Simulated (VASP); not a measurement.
All values below come from rev-vdW-DF2, VASP's PBE PAW potentials (set 64) (plane waves; VASP 6.6.1).

The input files of a VASP run:

**POSCAR**
```
TiS2
1
    1.6918266519    -2.9303300827     0.0000000000
    1.6918266519     2.9303300827     0.0000000000
    0.0000000000     0.0000000000     5.6917437191
Ti S
1 2
Direct
  0.0000000000   0.0000000000   0.0000000000
  0.3333330000   0.6666670000   0.2509534971
  0.6666670000   0.3333330000   0.7490465029
```

**KPOINTS**
```
kpoints
0
Gamma
  10 10 6
```

**INCAR**
```
! general
SYSTEM   = TiS2
PREC     = Accurate
ENCUT    = 520
LREAL    = .FALSE.
LASPH    = .TRUE.

! electronic loop
EDIFF    = 1E-7
NELM     = 100
ALGO     = Normal
LMAXMIX  = 4

! smearing
ISMEAR   = 1
SIGMA    = 0.1

! functional
GGA      = MK
LUSE_VDW = .TRUE.
AGGAC    = 0.0
PARAM1   = 0.1234568
PARAM2   = 0.7114
ZAB_VDW  = -1.8867

! ions
IBRION   = 2
NSW      = 30
ISIF     = 4
EDIFFG   = -0.01

! output
LWAVE    = .FALSE.
LCHARG   = .FALSE.
```

POTCAR, in this order: Ti_sv S (PBE.64 set). Program: vasp_std.

Question: Estimate the energy per atom (σ→0), band gap (on the k-mesh).

Answer: 
- energy per atom (σ→0): -5.001 eV/atom
- band gap (on the k-mesh): none (metal, semimetal or under 0.01 eV)

### OSZICAR
```
...
       N       E                     dE             d eps       ncg     rms          rms(c)
DAV:   1    -0.150039487388E+02   -0.42715E-04   -0.21254E-03  2304   0.458E-01    0.414E-02
DAV:   2    -0.150039484956E+02    0.24329E-06   -0.42242E-04  2912   0.156E-01    0.405E-02
DAV:   3    -0.150039294859E+02    0.19010E-04   -0.16090E-04  3168   0.982E-02    0.131E-02
DAV:   4    -0.150039259940E+02    0.34919E-05   -0.16077E-05  2792   0.276E-02    0.668E-03
DAV:   5    -0.150039258226E+02    0.17144E-06   -0.85808E-07  2816   0.812E-03    0.156E-03
DAV:   6    -0.150039257859E+02    0.36724E-07   -0.85427E-08  1568   0.247E-03
   2 F= -.15003926E+02 E0= -.15003746E+02  d E =-.198576E-04
```

The compound is TiS2 in the 1T layered structure. This run relaxes it. Symmetry was kept, so distortions that lower it aren't found.
